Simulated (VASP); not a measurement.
# SiH8N2F6 (Fm-3m) in VASP: settings compared, part 2 of 2

VASP 6.6.1. Earlier steps stand in the parts before.

## (3) Phonons, LDA

The input, POSCAR:

```
SiH8N2F6
1.0
    0.0000000000      4.2000000000      4.2000000000
    4.2000000000      0.0000000000      4.2000000000
    4.2000000000      4.2000000000      0.0000000000
Si F N H
1 6 2 8
Direct
    0.0000000000      0.0000000000      0.0000000000
    0.7985000000      0.2015000000      0.2015000000
    0.2015000000      0.7985000000      0.7985000000
    0.2015000000      0.7985000000      0.2015000000
    0.7985000000      0.2015000000      0.7985000000
    0.2015000000      0.2015000000      0.7985000000
    0.7985000000      0.7985000000      0.2015000000
    0.2500000000      0.2500000000      0.2500000000
    0.7500000000      0.7500000000      0.7500000000
    0.3208000000      0.3208000000      0.3208000000
    0.6792000000      0.6792000000      0.6792000000
    0.0376000000      0.3208000000      0.3208000000
    0.9624000000      0.6792000000      0.6792000000
    0.3208000000      0.0376000000      0.3208000000
    0.6792000000      0.9624000000      0.6792000000
    0.3208000000      0.3208000000      0.0376000000
    0.6792000000      0.6792000000      0.9624000000
```

The input, INCAR.step1:

```
SYSTEM = SiH8N2F6
  PREC = Accurate
  ENCUT = 600
  EDIFF = 1E-8
  ISMEAR = 0
  SIGMA = 0.05
  LREAL = .False.
  LASPH = .True.
  NELM = 100
  ALGO = Fast
  ISIF = 3
  LWAVE = .False.
  LCHARG = .False.
  IBRION = 2
  NSW = 40
  EDIFFG = -0.002
```

The input, INCAR.step2:

```
SYSTEM = SiH8N2F6
  PREC = Accurate
  ENCUT = 600
  EDIFF = 1E-8
  ISMEAR = 0
  SIGMA = 0.05
  LREAL = .False.
  LASPH = .True.
  NELM = 100
  ALGO = Fast
  ISIF = 2
  LWAVE = .False.
  LCHARG = .False.
  IBRION = 8
  NSW = 1
```

The input, KPOINTS:

```
Automatic mesh
0
Gamma
  3 3 3
  0 0 0
```

Potentials or basis: VASP PAW LDA potentials, release 64 (Si, F, N, H).

Started as:

```bash
> cat potpaw_LDA.64/Si/POTCAR potpaw_LDA.64/F/POTCAR potpaw_LDA.64/N/POTCAR potpaw_LDA.64/H/POTCAR > POTCAR
> cp INCAR.step1 INCAR
> mpirun -np 1 vasp_std > vasp.out
> cp CONTCAR POSCAR
> cp INCAR.step2 INCAR
> mpirun -np 1 vasp_std > vasp.out
```

OUTCAR:

```text
SYSTEM = SiH8N2F6
   PREC = Accurate
   ENCUT = 600
   EDIFF = 1E-8
   ISMEAR = 0
   LREAL = .False.
   LASPH = .True.
   NELM = 100
   ISIF = 2
   IBRION = 8
   NSW = 1

 ion  position               nearest neighbor table
   1  0.000  0.000  0.000-   2 1.70   3 1.70   4 1.70   5 1.70   6 1.70   7 1.70
   2  0.784  0.216  0.216-   1 1.70
   3  0.216  0.784  0.784-   1 1.70
   4  0.216  0.784  0.216-   1 1.70
[... 522 lines left out ...]
 13Z     0.821068   -0.821068    0.481712   -0.053477    0.157859   -0.119817   -0.466377    0.026299    0.012721   -0.026299    0.466377    0.012721   -0.157859    0.053477   -0.119817   -0.205444    0.205444   -0.413046   -0.045714    0.045714    0.192488    0.028048   -0.028048    0.010210  -10.301353   10.301353   14.983767   -0.011990    0.087249   -0.086714   -1.084589    0.892764    1.074436    0.047036   -0.047036    0.017047   11.340962  -11.340962  -15.809066    0.009822   -0.009822    0.255414    1.086179   -1.086179   -1.479779   -0.087249    0.011990   -0.086714   -0.892764    1.084589    1.074436
 14X     0.481712    0.821068   -0.821068    0.192488   -0.045714    0.045714   -0.413046   -0.205444    0.205444    0.012721   -0.466377    0.026299   -0.119817   -0.053477    0.157859   -0.119817   -0.157859    0.053477    0.012721   -0.026299    0.466377   14.983767  -10.301353   10.301353    0.010210    0.028048   -0.028048    1.074436   -1.084589    0.892764   -0.086714   -0.011990    0.087249    1.074436   -0.892764    1.084589   -0.086714   -0.087249    0.011990  -15.809066   11.340962  -11.340962    0.017047    0.047036   -0.047036   -1.479779    1.086179   -1.086179    0.255414    0.009822   -0.009822
 14Y     0.821068    0.481712    0.821068   -0.053477   -0.119817   -0.157859   -0.466377    0.012721   -0.026299   -0.205444   -0.413046   -0.205444   -0.045714    0.192488   -0.045714   -0.157859   -0.119817   -0.053477   -0.026299    0.012721   -0.466377  -10.301353   14.983767  -10.301353    0.028048    0.010210    0.028048    1.086179   -1.479779    1.086179    0.009822    0.255414    0.009822   -0.892764    1.074436   -1.084589   -0.087249   -0.086714   -0.011990   11.340962  -15.809066   11.340962    0.047036    0.017047    0.047036   -1.084589    1.074436   -0.892764   -0.011990   -0.086714   -0.087249
 14Z    -0.821068    0.821068    0.481712    0.053477   -0.157859   -0.119817    0.466377   -0.026299    0.012721    0.026299   -0.466377    0.012721    0.157859   -0.053477   -0.119817    0.045714   -0.045714    0.192488    0.205444   -0.205444   -0.413046   10.301353  -10.301353   14.983767   -0.028048    0.028048    0.010210    0.892764   -1.084589    1.074436    0.087249   -0.011990   -0.086714   -1.086179    1.086179   -1.479779   -0.009822    0.009822    0.255414  -11.340962   11.340962  -15.809066   -0.047036    0.047036    0.017047    1.084589   -0.892764    1.074436    0.011990   -0.087249   -0.086714
 15X     0.481712    0.821068   -0.821068   -0.413046   -0.205444    0.205444    0.192488   -0.045714    0.045714   -0.119817   -0.053477    0.157859    0.012721   -0.466377    0.026299    0.012721   -0.026299    0.466377   -0.119817   -0.157859    0.053477    0.010210    0.028048   -0.028048   14.983767  -10.301353   10.301353   -0.086714   -0.011990    0.087249    1.074436   -1.084589    0.892764   -0.086714   -0.087249    0.011990    1.074436   -0.892764    1.084589    0.017047    0.047036   -0.047036  -15.809066   11.340962  -11.340962    0.255414    0.009822   -0.009822   -1.479779    1.086179   -1.086179
 15Y     0.821068    0.481712    0.821068   -0.466377    0.012721   -0.026299   -0.053477   -0.119817   -0.157859   -0.045714    0.192488   -0.045714   -0.205444   -0.413046   -0.205444   -0.026299    0.012721   -0.466377   -0.157859   -0.119817   -0.053477    0.028048    0.010210    0.028048  -10.301353   14.983767  -10.301353    0.009822    0.255414    0.009822    1.086179   -1.479779    1.086179   -0.087249   -0.086714   -0.011990   -0.892764    1.074436   -1.084589    0.047036    0.017047    0.047036   11.340962  -15.809066   11.340962   -0.011990   -0.086714   -0.087249   -1.084589    1.074436   -0.892764
 15Z    -0.821068    0.821068    0.481712    0.466377   -0.026299    0.012721    0.053477   -0.157859   -0.119817    0.157859   -0.053477   -0.119817    0.026299   -0.466377    0.012721    0.205444   -0.205444   -0.413046    0.045714   -0.045714    0.192488   -0.028048    0.028048    0.010210   10.301353  -10.301353   14.983767    0.087249   -0.011990   -0.086714    0.892764   -1.084589    1.074436   -0.009822    0.009822    0.255414   -1.086179    1.086179   -1.479779   -0.047036    0.047036    0.017047  -11.340962   11.340962  -15.809066    0.011990   -0.087249   -0.086714    1.084589   -0.892764    1.074436
 16X     0.481712   -0.821068    0.821068    0.192488    0.045714   -0.045714   -0.413046    0.205444   -0.205444   -0.119817    0.053477   -0.157859    0.012721    0.466377   -0.026299    0.012721    0.026299   -0.466377   -0.119817    0.157859   -0.053477   14.983767   10.301353  -10.301353    0.010210   -0.028048    0.028048    1.074436    0.892764   -1.084589   -0.086714    0.087249   -0.011990    1.074436    1.084589   -0.892764   -0.086714    0.011990   -0.087249   -1.479779   -1.086179    1.086179    0.255414   -0.009822    0.009822  -15.809066  -11.340962   11.340962    0.017047   -0.047036    0.047036
 16Y    -0.821068    0.481712    0.821068    0.053477   -0.119817   -0.157859    0.466377    0.012721   -0.026299    0.045714    0.192488   -0.045714    0.205444   -0.413046   -0.205444    0.026299    0.012721   -0.466377    0.157859   -0.119817   -0.053477   10.301353   14.983767  -10.301353   -0.028048    0.010210    0.028048    0.892764    1.074436   -1.084589    0.087249   -0.086714   -0.011990   -1.086179   -1.479779    1.086179   -0.009822    0.255414    0.009822    1.084589    1.074436   -0.892764    0.011990   -0.086714   -0.087249  -11.340962  -15.809066   11.340962   -0.047036    0.017047    0.047036
 16Z     0.821068    0.821068    0.481712   -0.053477   -0.157859   -0.119817   -0.466377   -0.026299    0.012721   -0.157859   -0.053477   -0.119817   -0.026299   -0.466377    0.012721   -0.205444   -0.205444   -0.413046   -0.045714   -0.045714    0.192488  -10.301353  -10.301353   14.983767    0.028048    0.028048    0.010210    1.086179    1.086179   -1.479779    0.009822    0.009822    0.255414   -0.892764   -1.084589    1.074436   -0.087249   -0.011990   -0.086714   -1.084589   -0.892764    1.074436   -0.011990   -0.087249   -0.086714   11.340962   11.340962  -15.809066    0.047036    0.047036    0.017047
 17X     0.481712   -0.821068    0.821068   -0.413046    0.205444   -0.205444    0.192488    0.045714   -0.045714    0.012721    0.466377   -0.026299   -0.119817    0.053477   -0.157859   -0.119817    0.157859   -0.053477    0.012721    0.026299   -0.466377    0.010210   -0.028048    0.028048   14.983767   10.301353  -10.301353   -0.086714    0.087249   -0.011990    1.074436    0.892764   -1.084589   -0.086714    0.011990   -0.087249    1.074436    1.084589   -0.892764    0.255414   -0.009822    0.009822   -1.479779   -1.086179    1.086179    0.017047   -0.047036    0.047036  -15.809066  -11.340962   11.340962
 17Y    -0.821068    0.481712    0.821068    0.466377    0.012721   -0.026299    0.053477   -0.119817   -0.157859    0.205444   -0.413046   -0.205444    0.045714    0.192488   -0.045714    0.157859   -0.119817   -0.053477    0.026299    0.012721   -0.466377   -0.028048    0.010210    0.028048   10.301353   14.983767  -10.301353    0.087249   -0.086714   -0.011990    0.892764    1.074436   -1.084589   -0.009822    0.255414    0.009822   -1.086179   -1.479779    1.086179    0.011990   -0.086714   -0.087249    1.084589    1.074436   -0.892764   -0.047036    0.017047    0.047036  -11.340962  -15.809066   11.340962
 17Z     0.821068    0.821068    0.481712   -0.466377   -0.026299    0.012721   -0.053477   -0.157859   -0.119817   -0.026299   -0.466377    0.012721   -0.157859   -0.053477   -0.119817   -0.045714   -0.045714    0.192488   -0.205444   -0.205444   -0.413046    0.028048    0.028048    0.010210  -10.301353  -10.301353   14.983767    0.009822    0.009822    0.255414    1.086179    1.086179   -1.479779   -0.087249   -0.011990   -0.086714   -0.892764   -1.084589    1.074436   -0.011990   -0.087249   -0.086714   -1.084589   -0.892764    1.074436    0.047036    0.047036    0.017047   11.340962   11.340962  -15.809066

 Eigenvectors and eigenvalues of the dynamical matrix
   1 f  =  100.821339 THz   633.479158 2PiTHz 3363.037881 cm-1   416.963368 meV
   2 f  =  100.821339 THz   633.479158 2PiTHz 3363.037881 cm-1   416.963368 meV
   3 f  =  100.821339 THz   633.479158 2PiTHz 3363.037881 cm-1   416.963368 meV
   4 f  =  100.413365 THz   630.915779 2PiTHz 3349.429319 cm-1   415.276122 meV
   5 f  =  100.413365 THz   630.915779 2PiTHz 3349.429319 cm-1   415.276122 meV
   6 f  =  100.413365 THz   630.915779 2PiTHz 3349.429319 cm-1   415.276122 meV
[... 37 lines left out ...]
  44 f  =    0.930897 THz     5.848997 2PiTHz   31.051376 cm-1     3.849878 meV
  45 f  =    0.930897 THz     5.848997 2PiTHz   31.051376 cm-1     3.849878 meV

 ELASTIC MODULI CONTR FROM IONIC RELAXATION (kBar)
 Direction    XX          YY          ZZ          XY          YZ          ZX
 --------------------------------------------------------------------------------
 XX       -1969.4583   -521.0152   -521.0152      0.0000      0.0000     -0.0000
 YY        -521.0152  -1969.4583   -521.0152      0.0000      0.0000      0.0000
 ZZ        -521.0152   -521.0152  -1969.4583      0.0000      0.0000     -0.0000
 XY           0.0000      0.0000      0.0000   -888.3596      0.0000      0.0000
 YZ           0.0000      0.0000      0.0000     -0.0000   -888.3596      0.0000
 ZX          -0.0000     -0.0000     -0.0000      0.0000      0.0000   -888.3596
 --------------------------------------------------------------------------------
```

Run time: 10 min. Hardware: 1 thread of Intel Xeon 6975P-C (Granite Rapids), shared host; peak memory 0.47 GiB.

Results:

```yaml
Relaxed_volume: 7.16 Å³/atom
Relaxed_cell: a = 5.564 Å, b = 5.564 Å, c = 5.564 Å, α = 60.00°, β = 60.00°, γ = 60.00°
Space_group_after_relaxing_to_0.05_Å: Fm-3m (No. 225)
Highest_phonon_frequency_at_Γ_LO-TO_splitting_left_out: 3363 cm⁻¹
Most_unstable_mode: 207i cm⁻¹
```

The path:
| step | energy change (eV) | largest force (eV/Å) | pressure (GPa) | volume (Å³) |
| --- | --- | --- | --- | --- |
| 1 | 0.0000 | 0.3738 | -2.26 | 148.18 |
| 2 | -0.0897 | 0.1469 | -3.66 | 145.56 |
| 3 | -0.1947 | 0.6089 | -6.97 | 138.97 |
| 4 | -0.2226 | 0.5782 | -6.74 | 137.93 |
| 5 | -0.2994 | 0.4851 | -5.96 | 134.85 |
| 6 | -0.4163 | 0.2934 | -4.08 | 128.83 |
| 7 | -0.4547 | 0.1664 | 1.39 | 117.32 |
| 8 | -0.4764 | 0.2053 | -1.08 | 121.96 |
| 9 | -0.4767 | 0.2014 | -0.89 | 121.55 |
| 10 | -0.4797 | 0.1234 | -0.57 | 121.78 |
| 11 | -0.4813 | 0.0185 | -0.14 | 122.07 |
| 12 | -0.4813 | 0.0134 | -0.12 | 122.09 |
| 13 | -0.4813 | 0.0096 | -0.12 | 122.04 |
| 14 | -0.4814 | 0.0118 | -0.10 | 121.91 |
| 15 | -0.4814 | 0.0066 | -0.01 | 121.83 |
| 16 | -0.4814 | 0.0089 | 0.02 | 121.80 |
| 17 | -0.4814 | 0.0079 | 0.01 | 121.81 |
| 18 | -0.4814 | 0.0040 | 0.00 | 121.80 |
| 19 | -0.4814 | 0.0040 | 0.00 | 121.79 |
| 20 | -0.4814 | 0.0013 | -0.02 | 121.78 |

Final structure:
```
Si F N H
1.0
     0.00000    3.93413    3.93413
     3.93413    0.00000    3.93413
     3.93413    3.93413    0.00000
Si F N H
1 6 2 8
Direct
  0.00000 0.00000 0.00000
  0.78397 0.21603 0.21603
  0.21603 0.78397 0.78397
  0.21603 0.78397 0.21603
  0.78397 0.21603 0.78397
  0.21603 0.21603 0.78397
  0.78397 0.78397 0.21603
  0.25000 0.25000 0.25000
  0.75000 0.75000 0.75000
  0.32593 0.32593 0.32593
  0.67407 0.67407 0.67407
  0.02220 0.32593 0.32593
  0.97780 0.67407 0.67407
  0.32593 0.02220 0.32593
  0.67407 0.97780 0.67407
  0.32593 0.32593 0.02220
  0.67407 0.67407 0.97780
```

Phonon frequencies in cm⁻¹ (negative: imaginary):
```csv
q point,frequencies
"(0.000, 0.000, 0.000)",-207 -207 -207 0 0 0 31 31 31 145 145 145 232 232 232 236 236 236 278 278 278 396 396 396 450 450 450 451 451 628 697 697 697 1339 1339 1339 1378 1378 1378 1548 1548 1645 1645 3271 3289 3349 3349 3349 3363 3363 3363
```

Caveat: the k mesh is coarse (spacing up to 0.43 Å⁻¹), so the values aren't converged; some modes are imaginary; the volume moved by over 15 % at a fixed basis, so the end points are rough.
